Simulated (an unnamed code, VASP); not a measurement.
# KAg in two plane-wave programs

Wanted: the spread between two codes on one cell, functional and k mesh. The cell is generated by rule, not measured, and may not be a known phase. The cell is taken from a series of runs on this material, whose earlier steps may have relaxed, scaled, displaced or heated it; both programs get it as it stands.

Method: plane waves, with VASP 6.6.1 beside it; PBEsol, in the unnamed code.

The structure was built from a prototype and need not be the compound's stable phase.

### Step 1. Starting point

The structure is cubic, space group Pm-3m (No. 221). The conventional cell has a = 3.983 Å, b = 3.983 Å, c = 3.983 Å, α = 90.00°, β = 90.00°, γ = 90.00°. Nearest to K lie 8 Ag at 3.45 Å. Nearest to Ag lie 8 K at 3.45 Å. Farther neighbours are not listed.

Structure file:

```xyz
2
Lattice="3.9827 0.0000 0.0000 0.0000 3.9827 0.0000 0.0000 0.0000 3.9827" Properties=species:S:1:pos:R:3 pbc="T T T"
K     1.9914    1.9914    1.9914
Ag    0.0000    0.0000    0.0000
```

### Step 2. VASP: relaxation of cell and atoms, PBEsol

The relaxed volume is the usual yardstick between codes: in a stiff, nearly cubic crystal its relative difference is about their pressure difference at one cell divided by the bulk modulus.

Lines of VASP's logs that name or quote its potential files are left out.

The input, INCAR:

```
SYSTEM = KAg
PREC = Accurate
ENCUT = 500
EDIFF = 1E-07
NELM = 120
ISMEAR = 0
SIGMA = 0.1
LREAL = .FALSE.
ALGO = Normal
GGA = PS
NBANDS = 16
LASPH = .TRUE.
LORBIT = 11
LWAVE = .FALSE.
LCHARG = .FALSE.
ISIF = 3
IBRION = 2
NSW = 80
EDIFFG = -0.005
GGA_COMPAT = .FALSE.
NELMIN = 4
KPAR = 2
```

The input, POSCAR:

```
KAg
1.0
    3.9827230000      0.0000000000      0.0000000000
    0.0000000000      3.9827230000      0.0000000000
    0.0000000000      0.0000000000      3.9827230000
K Ag
1 1
Direct
    0.5000001255      0.5000001255      0.5000001255
    0.0000001255      0.0000001255      0.0000001255
```

The input, KPOINTS:

```
Automatic mesh
0
Gamma
10 10 10
0 0 0
```

Potentials, in the order of the species: K_sv and Ag (PBE family, release 64).

On the command line:

```sh
$ mpirun -np 2 vasp_std
```

Numbers of over 12 decimals in the logs are rounded to 6 here.

Output:

```text
[banner, memory and clock lines left out]
running    2 mpi-ranks, on    1 nodes
 distrk:  each k-point on    1 cores,    2 groups
 distr:  one band on    1 cores,    1 groups

 POSCAR found type information on POSCAR K Ag
 POSCAR found :  2 types and       2 ions
|                                                                             |
|               ----> ADVICE to this user running VASP <----                  |
|                                                                             |
|     You enforced a specific xc type in the INCAR file but a different       |
|     [... a line on the potential file left out ...]
|     I HOPE YOU KNOW WHAT YOU ARE DOING!                                     |
|                                                                             |

 LDA part: xc-table for (Slater+PW92), standard interpolation
 POSCAR, INCAR and KPOINTS ok, starting setup
 FFT: planning ... GRIDC
 FFT: planning ... GRID_SOFT
 FFT: planning ... GRID
 WAVECAR not read
 entering main loop
       N       E                     dE             d eps       ncg     rms          rms(c)
DAV:   1     0.115535017354E+03    0.11554E+03   -0.93225E+03  1824   0.108E+03
DAV:   2     0.590725850590E+00   -0.11494E+03   -0.10959E+03  2056   0.281E+02
DAV:   3    -0.406447100187E+01   -0.46552E+01   -0.46355E+01  3264   0.453E+01
DAV:   4    -0.412245615205E+01   -0.57985E-01   -0.57969E-01  2128   0.403E+00
DAV:   5    -0.412403966274E+01   -0.15835E-02   -0.15835E-02  2904   0.437E-01    0.514E+00
DAV:   6    -0.400770875774E+01    0.11633E+00   -0.51436E-01  1856   0.536E+00    0.265E+00
DAV:   7    -0.399914417873E+01    0.85646E-02   -0.13288E-02  2776   0.862E-01    0.152E+00
DAV:   8    -0.399680106696E+01    0.23431E-02   -0.79389E-03  2312   0.614E-01    0.932E-02
DAV:   9    -0.399683839721E+01   -0.37330E-04   -0.67268E-04  2496   0.221E-01    0.570E-02
DAV:  10    -0.399685789778E+01   -0.19501E-04   -0.60972E-05  2432   0.617E-02    0.195E-02
DAV:  11    -0.399685923783E+01   -0.13400E-05   -0.15467E-05  2336   0.315E-02    0.304E-03
DAV:  12    -0.399685960710E+01   -0.36926E-06   -0.12732E-06  2528   0.108E-02    0.207E-03
DAV:  13    -0.399685944825E+01    0.15884E-06   -0.33968E-08  1800   0.136E-03    0.802E-04
DAV:  14    -0.399685935235E+01    0.95900E-07   -0.15818E-08  1424   0.932E-04
   1 F= -.39968594E+01 E0= -.39963486E+01  d E =-.399686E+01
 curvature:   0.00 expect dE= 0.000E+00 dE for cont linesearch  0.000E+00
 trial: gam= 0.00000 g(F)=  0.000E+00 g(S)=  0.146E-04 ort = 0.000E+00 (trialstep = 0.100E+01)
 search vector abs. value=  0.146E-04
 bond charge predicted
       N       E                     dE             d eps       ncg     rms          rms(c)
DAV:   1    -0.399711732567E+01   -0.25788E-03   -0.44369E-03  1808   0.640E-01    0.108E-01
DAV:   2    -0.399689285607E+01    0.22447E-03   -0.92058E-04  1840   0.256E-01    0.335E-02
DAV:   3    -0.399687566446E+01    0.17192E-04   -0.25780E-05  2336   0.409E-02    0.212E-02
DAV:   4    -0.399687176328E+01    0.39012E-05   -0.17265E-05  2896   0.200E-02    0.148E-02
DAV:   5    -0.399687137640E+01    0.38688E-06   -0.10183E-06  2536   0.760E-03    0.364E-03
DAV:   6    -0.399687095137E+01    0.42503E-06   -0.83066E-07  3184   0.525E-03    0.850E-04
DAV:   7    -0.399687082875E+01    0.12262E-06   -0.29388E-08  1440   0.103E-03    0.177E-04
DAV:   8    -0.399687080978E+01    0.18975E-07   -0.20213E-09  1000   0.374E-04
   2 F= -.39968708E+01 E0= -.39963599E+01  d E =-.114574E-04
 trial-energy change:   -0.000011  1 .order   -0.000012   -0.000015   -0.000009
 step:   2.4563(harm=  2.4563)  dis= 0.00000  next Energy=    -3.996877 (dE=-0.179E-04)
 reached required accuracy - stopping structural energy minimisation
```

OUTCAR, selected parts (step 2):

```text
ion  position               nearest neighbor table
   1  0.500  0.500  0.500-   2 3.45   2 3.45   2 3.45   2 3.45   2 3.45   2 3.45   2 3.45   2 3.45

  LATTYP: Found a simple cubic cell.
 ALAT       =     3.9827230000

 Subroutine GETGRP returns: Found 48 space group operations
 (whereof 48 operations were pure point group operations)

The static configuration has the point symmetry O_h .

 Found     56 irreducible k-points:

   k-points           NKPTS =     56   k-points in BZ     NKDIM =     56   number of bands    NBANDS=     16

   dimension x,y,z NGX =    30 NGY =   30 NGZ =   30
   dimension x,y,z NGXF=    60 NGYF=   60 NGZF=   60

   ENCUT  =  500.0 eV  36.75 Ry    6.06 a.u.   7.26  7.26  7.26*2*pi/ulx,y,z

   NELECT =      20.0000    total number of electrons

 k-points in reciprocal lattice and weights: Automatic mesh
   0.00000000  0.00000000  0.00000000       0.001
   0.10000000  0.00000000  0.00000000       0.006
   0.20000000  0.00000000  0.00000000       0.006
   0.30000000  0.00000000  0.00000000       0.006
   0.40000000  0.00000000  0.00000000       0.006
   0.50000000  0.00000000  0.00000000       0.003
   0.10000000  0.10000000  0.00000000       0.012
   0.20000000  0.10000000  0.00000000       0.024
   0.30000000  0.10000000  0.00000000       0.024
[...]
0.50000000  0.50000000  0.40000000       0.006
   0.50000000  0.50000000  0.50000000       0.001

 average (electrostatic) potential at core
       1 -35.6731       2 -76.3915

 E-fermi :   2.0938

 k-point     1 :       0.0000    0.0000    0.0000
  band No.  band energies     occupation
    ...
      6      -2.0197      2.00000
      7      -1.7781      2.00000
      8      -1.6375      2.00000
      9      -1.6375      2.00000
     10      -1.6375      2.00000
     11       6.3468      0.00000
     12       6.3468      0.00000
     13       8.0359      0.00000
     14       8.0359      0.00000
     15       8.0359      0.00000
    ...

 k-point     2 :       0.1000    0.0000    0.0000
  band No.  band energies     occupation
    ...
      6      -1.9927      2.00000
      7      -1.6613      2.00000
      8      -1.6455      2.00000
      9      -1.6455      2.00000
     10      -1.6353      2.00000
     11       5.9178      0.00000
     12       6.3675      0.00000
     13       7.8808      0.00000
     14       7.8808      0.00000
     15       8.0802      0.00000
    ...

 k-point     3 :       0.2000    0.0000    0.0000
  band No.  band energies     occupation
    ...
      6      -1.9297      2.00000
      7      -1.6662      2.00000
      8      -1.6662      2.00000
      9      -1.6295      2.00000
     10      -1.3087      2.00000
     11       4.8501      0.00000
     12       6.4251      0.00000
     13       7.5531      0.00000
     14       7.5531      0.00000
     15       8.4444      0.00000
    ...

  Total        0.0084227      0.0084227      0.0084227      0.0000000      0.0000000      0.0000000
  in kB        0.2133911      0.2133911      0.2133911      0.0000000      0.0000000      0.0000000
  external PRESSURE =       0.2133911 kB  Pullay stress =       0.0000000 kB

  energy-cutoff  :      500.00
  volume of cell :       63.24
      direct lattice vectors                 reciprocal lattice vectors
     3.984087790  0.000000000  0.000000000     0.250998485 -0.000000000 -0.000000000
     0.000000000  3.984087790  0.000000000    -0.000000000  0.250998485  0.000000000
     0.000000000 -0.000000000  3.984087790    -0.000000000 -0.000000000  0.250998485

 POSITION                                       TOTAL-FORCE (eV/Angst)
 -----------------------------------------------------------------------------------
      1.99204      1.99204      1.99204        -0.000000      0.000000      0.000000
      0.00000      0.00000      0.00000         0.000000     -0.000000      0.000000
 -----------------------------------------------------------------------------------
    total drift:                               -0.000537     -0.000537     -0.000537

  FREE ENERGIE OF THE ION-ELECTRON SYSTEM (eV)
  ---------------------------------------------------
  free  energy   TOTEN  =        -3.9968708098 eV

  energy  without entropy=       -3.9958490591  energy(sigma->0) =       -3.99635993

 reached required accuracy - stopping structural energy minimisation

 total charge
# of ion       s       p       d       tot
------------------------------------------
    1        1.969   5.557   0.033   7.559
    2        0.572   0.044   9.194   9.811
--------------------------------------------------
tot          2.541   5.601   9.228  17.370

[... 3 further parts left out ...]
```

### Step 3. The unnamed code: relaxation of cell and atoms, PBEsol

The unnamed code runs on its default PAW (the set named soft_2) files.

The same cell, functional, mesh and smearing now go to the unnamed code, which takes its cutoff from its data sets.

The input, input.yaml:

```yaml
crystal:
  lattice:
    - [3.9827234095, 0.0, 0.0]
    - [0.0, 3.9827234095, 0.0]
    - [0.0, 0.0, 3.9827234095]
  atoms:
    - { symbol: K, position: [0.5, 0.5, 0.5] }
    - { symbol: Ag, position: [0.0, 0.0, 0.0] }
kpoints:
  mp_grid: { grid: [10, 10, 10] }
hamiltonian:
  xc: pbesol
scf:
  occupations: { method: gaussian, width: 0.1 }
output:
  forces: true
  stress: true
  eigenvalues: true
  write_density: true
  write_potential: true
  elf: true
  volumetric_format: npy
relax:
  adjacent_minimum: "off"
  f_tol: 0.005
  max_steps: 80
  cell: { stress_tol: 0.05 }
```

On the command line:

```sh
$ dft run input.yaml --threads 4 --pin off --max-ram 7168MiB --backend cpu --events-out ev --progress --plain --runs-dir out
```

Output:

```text
Engine: dft, aarch64-unknown-linux-gnu
Pseudopotentials: kind: paw
Pseudopotential: K, paw, valence charge 9, recommended cutoff 420 eV (normal), K.paw
Pseudopotential: Ag, paw, valence charge 19, recommended cutoff 420 eV (normal), Ag.paw
Functional definition: PBEsol
  exchange = pbesol_x
  correlation = pbesol_c
Crystal: 2 atoms, lattice volume = 63.174 Å³
Basis set: ecut = 420 eV, 1237 PW (Γ), exchange–correlation on 54×54×54 points (8 copies of the dense FFT grid, shifted against one another)
Bands: 18, of which v1, the nominal top of the filled ones, is band 14 counted from 1 (13 counted from 0)
Symmetry: 48 space group operations
Space group: Pm-3m (ITA 221), of the structure as read, at distance tolerance 4.0e-5 Å
k-points: 56 of 1000
Non-local potential: K, projectors of the file, l = 0: 3, l = 1: 2, l = 2: 2
Non-local potential: Ag, projectors of the file, l = 0: 3, l = 1: 2, l = 2: 2, l = 3: 1
PAW form: soft (Blöchl's): semilocal exchange-correlation on the pseudo side does not see the compensation charge
PAW frozen core: K, regenerated for the run's functional, and the local potential with it (the file was generated under x = pbe(κ = 0.804, μ = 0.219515), c = pbe(β = 0.066725))
PAW frozen core: Ag, regenerated for the run's functional, and the local potential with it (the file was generated under x = pbe(κ = 0.804, μ = 0.219515), c = pbe(β = 0.066725))
PAW one-centre angular grid: K, 110 points (default); XC on 64 Gauss nodes
PAW one-centre angular grid: Ag, 590 points (default); XC on 64 Gauss nodes
Initial density: superposition of atomic densities (neutral atoms: chi_scale 0, normalization atom), corrected by the library's trained network
Initial wavefunctions: pseudopotential atomic-orbital guess
Functional: x = pbesol(κ = 0.804, μ = 0.123457), c = pbesol(β = 0.046)
SCF iter   1: F=—  HF=-9037.831711 eV  |F-HF|=—  |Δ(HF+E_count)|=         —  Δρ=3.09e-3  dr2=4.88e-3  ethr=1.77e-3  ⟨swp⟩=5.3  Hψ=4741  notcnv=0
preconditioner: auto → Kerker (q_TF=auto, 2.382 Å⁻¹)  [metal: Δε(μ)=0.075 eV  Ē_g=10.630 eV  σ=0.100 eV  W_gap=0.36  n_scr=18 (ndim 8)  ℏωp=19.8 eV  f_vac=0.007  D(μ)=0.20/eV (n_scr^D=0)]
SCF iter   2: F=—  HF=-9037.830827 eV  |F-HF|=—  |Δ(HF+E_count)|=   8.84e-4  Δρ=1.11e-3  dr2=5.07e-4  ethr=1.74e-5  ⟨swp⟩=2.0  Hψ=1755  notcnv=0
SCF iter   3: F=—  HF=-9037.830737 eV  |F-HF|=—  |Δ(HF+E_count)|=   8.94e-5  Δρ=4.37e-4  dr2=9.66e-5  ethr=1.81e-6  ⟨swp⟩=2.0  Hψ=1279  notcnv=0
SCF iter   4: F=—  HF=-9037.830729 eV  |F-HF|=—  |Δ(HF+E_count)|=   8.44e-6  Δρ=9.53e-5  dr2=1.11e-5  ethr=3.45e-7  ⟨swp⟩=2.0  Hψ=1545  notcnv=0
SCF iter   5: F=—  HF=-9037.830726 eV  |F-HF|=—  |Δ(HF+E_count)|=   2.38e-6  Δρ=3.73e-5  dr2=1.04e-6  ethr=3.95e-8  ⟨swp⟩=2.0  Hψ=1275  notcnv=0
SCF iter   6: F=-9037.830726 eV  HF=-9037.830726 eV  |F-HF|=8.89e-9  |Δ(HF+E_count)|=   9.73e-8  Δρ=8.54e-6  dr2=4.92e-8  ethr=3.57e-10  ⟨swp⟩=6.2  Hψ=6398  notcnv=0
SCF 1 converged in 6 iterations: F = -9037.830726 eV  dr2 = 4.92e-8
  greatest PAW one-centre occupation: 1.001 electrons in one spin orbital (limit 2), on the Ag atom at site 1 (counted from 0), in its partial waves of l = 0
relax step   1: F+E_penalty+E_count = -9037.83072641 eV  Δ(F+E_penalty+E_count) = +0.000e0 eV  max|allowed force component| = 6.528e-29 eV/Å  Δτ_max = 0.0000 Å  P = +0.014 GPa  Ω = 63.174 Å³  (6 SCF iters, dr2 threshold 1.00e-7 eV, accepted)
Initial density: handed on by an earlier stage of this run
Initial wavefunctions: pseudopotential atomic-orbital guess (no wavefunctions were taken with the density)
iter 1 solved again at ethr=3.84e-8 eV; its pass at ethr=3.10e-3 eV (dr2=1.07e-5 eV) is discarded
SCF iter   1: F=—  HF=-9037.830720 eV  |F-HF|=—  |Δ(HF+E_count)|=         —  Δρ=8.66e-6  dr2=4.98e-8  ethr=3.84e-8  ⟨swp⟩=3.1  Hψ=7587  notcnv=0
preconditioner: auto → Kerker (q_TF=auto, 2.382 Å⁻¹)  [metal: Δε(μ)=0.072 eV  Ē_g=10.675 eV  σ=0.100 eV  W_gap=0.35  n_scr=18 (ndim 8)  ℏωp=19.8 eV  f_vac=0.009  D(μ)=0.20/eV (n_scr^D=0)]
SCF iter   2: F=—  HF=-9037.830726 eV  |F-HF|=—  |Δ(HF+E_count)|=   6.70e-6  Δρ=4.93e-6  dr2=2.00e-8  ethr=1.78e-10  ⟨swp⟩=2.1  Hψ=1568  notcnv=0
SCF iter   3: F=—  HF=-9037.830726 eV  |F-HF|=—  |Δ(HF+E_count)|=   1.05e-8  Δρ=2.42e-6  dr2=6.22e-9  ethr=7.14e-11  ⟨swp⟩=1.9  Hψ=1062  notcnv=0
SCF iter   4: F=—  HF=-9037.830726 eV  |F-HF|=—  |Δ(HF+E_count)|=  5.17e-10  Δρ=7.28e-7  dr2=4.09e-10  ethr=2.22e-11  ⟨swp⟩=2.1  Hψ=1359  notcnv=0
SCF iter   5: F=—  HF=-9037.830726 eV  |F-HF|=—  |Δ(HF+E_count)|=  8.73e-11  Δρ=2.43e-7  dr2=2.06e-11  ethr=1.46e-12  ⟨swp⟩=2.1  Hψ=1526  notcnv=0
SCF iter   6: F=-9037.830726 eV  HF=-9037.830726 eV  |F-HF|=0.00e0  |Δ(HF+E_count)|=  3.64e-12  Δρ=8.81e-8  dr2=2.85e-12  ethr=1.00e-12  ⟨swp⟩=4.9  Hψ=3848  notcnv=0
SCF 2 converged in 6 iterations: F = -9037.830726 eV  dr2 = 2.85e-12
relax step   2: F+E_penalty+E_count = -9037.83072642 eV  Δ(F+E_penalty+E_count) = -1.438e-8 eV  max|allowed force component| = 7.580e-29 eV/Å  Δτ_max = 0.0000 Å  P = +0.014 GPa  Ω = 63.174 Å³  stress off target by 1.44e-2 GPa  SCF on the basis re-selected at this cell (its energy is not comparable with the rows above)  (6 SCF iters)
basis re-selected at this cell: Δ(F+E_penalty+E_count) = -1.438e-8 eV, ΔP = +0.000 GPa vs the last step (what re-selecting the basis moved, of the pressure what is left beyond the Pulay correction that the steps carried, after the strain that the cell walked since its last selection, with what the two solves' SCF thresholds leave and, on support functions, any second-order correction that the steps lacked; it is no m [...]
SCF converged after 6 iterations
Free energy (F): -9037.830726 eV
Harris-Foulkes:  -9037.830726 eV  (|F-HF|=0.00e0)
Internal energy: -9037.829714 eV  (E = F + TS)
E sigma→0 (E₀):  -9037.830220 eV
Entropy (-TS):   -0.001013 eV (-0.506 meV/atom)
Fermi energy:    6.692654 eV
--- Per-component energies (eV) ---
  E_band       = -512.372618
  E_kinetic    = 782.836504
  E_local      = -3930.506989  (includes V_loc(G=0)·N_el)
  E_nonlocal   = 96.743065
  E_hartree    = 1689.373302
  E_xc         = -315.821458
  E_vxc        = -396.183279  (∫ρ·V_xc dr)
  E_paw        = -4597.993788  (= ΣΔE_a)
  E_vpaw       = -444.008746  (= ΣTr[D̂ρ^β])
  E_aug_tail   = 0.000289  (compensation charges beyond the density's cutoff)
  E_ewald      = -2762.891264
  E_core_change = 0.430624  (= ΣΔE_core)
  E_smearing   = -0.001013  (= −TS)
  E_closure    = -0.000000  (closes the sum)
  Σ components = -9037.830726   (vs F -9037.830726, Δ=0.00e0)
--- Forces (eV/Å), atoms counted from 1 ---
  atom   1  K      0.00000000    -0.00000000    -0.00000000
  atom   2  Ag    -0.00000000     0.00000000     0.00000000
  max |Σ_I F_I| component: 1.51e-28 eV/Å
--- Stress (GPa, compression-positive) ---
        0.014400       0.000000       0.000000
        0.000000       0.014400       0.000000
        0.000000       0.000000       0.014400
  P = ⅓ Tr σ = 0.0144 GPa (0.144 kbar)
--- Band table (eV; the first three rows and the last of 56) ---
  k-point 0: bands = [... 10 lower, 2.8202, 2.9771, 2.9771, 2.9771, 10.9518, 10.9518, 12.6321, 12.6321]
  k-point 1: bands = [... 10 lower, 2.9371, 2.9691, 2.9691, 2.9793, 10.5220, 10.9723, 12.4766, 12.4766]
  k-point 2: bands = [... 10 lower, 2.9482, 2.9482, 2.9852, 3.2903, 9.4530, 11.0292, 12.1499, 12.1499]
  k-point 55: bands = [... 10 lower, 2.7624, 3.1661, 3.1661, 8.1529, 8.1529, 8.1529, 8.4324, 13.1986]
--- Relaxed structure (1 steps of the walk, 1 accepted, 1 SCFs on fresh bases) ---
  F+E_penalty+E_count = -9037.83072642 eV   max|allowed force component| = 7.580e-29 eV/Å   (the final SCF, on the basis selected at the relaxed cell)
  cell:  # Å, volume = 63.1743 Å³
    - [3.9827234095, 0.0, 0.0]
    - [0.0, 3.9827234095, 0.0]
    - [0.0, 0.0, 3.9827234095]
  atoms:
    - { symbol: K, position: [0.500000, 0.500000, 0.500000] }
    - { symbol: Ag, position: [0.0, 0.0, 0.0] }
```

It took 2.2 s on 4 threads of Arm Neoverse V2, shared host.

The column dr2 measures how far the density is from self-consistency, as an energy; F and HF (Harris–Foulkes) agree once it is small.

### Step 4. Comparison

Known differences besides the potentials themselves: the data sets hold 28 valence electrons in the unnamed code (on its default PAW (the set named soft_2) files) and 20 in VASP; the cutoff is 420 eV in the unnamed code and 500 eV in VASP; the unnamed code makes its cores anew for this functional, VASP keeps those of its PBE data sets; the unnamed code adds a Pulay correction to the stress that steers its cell, VASP none. Total energies have different zeros and are not compared.

Both answers:

| quantity | unnamed code | VASP | difference |
| --- | --- | --- | --- |
| volume (Å³) | 63.17 | 63.24 | -0.10 % |
| edge a after relaxation, in the typed setting (Å) | 3.983 | 3.984 | -0.04 % |

### Step 5. What came out

| Quantity | Value |
| --- | --- |
| difference in volume (relaxation of cell and atoms, PBEsol) | -0.10 % |

**Reading.** The difference in volume is -0.10 % (relaxation of cell and atoms, PBEsol), within the 1.2 % picked in this series as the mark of a large difference, as far as the stopping tolerances let one tell. The data sets hold unlike numbers of valence electrons (28 in the unnamed code and 20 in VASP), so part of the differences may come from the potentials. 1 further pair of this series is not shown here. Such differences can come from data sets, numerical settings and the points named under the comparisons, not from the functional's error against experiment.

[Lines on the potential files, build, host, timing and source positions are cut from VASP's logs without a mark.]

[Logs are printed without paths, hosts, clocks, repeated set-up lines and the standing remarks that a program may print on its own settings, such as how far it seeks lower states.]

[Hosts, paths, dates, database ids (printed as entryN), source tags and the programs' standing remarks are cut or masked in the printed files.]

[VASP runs that did not converge can be left out without a line of their own.]
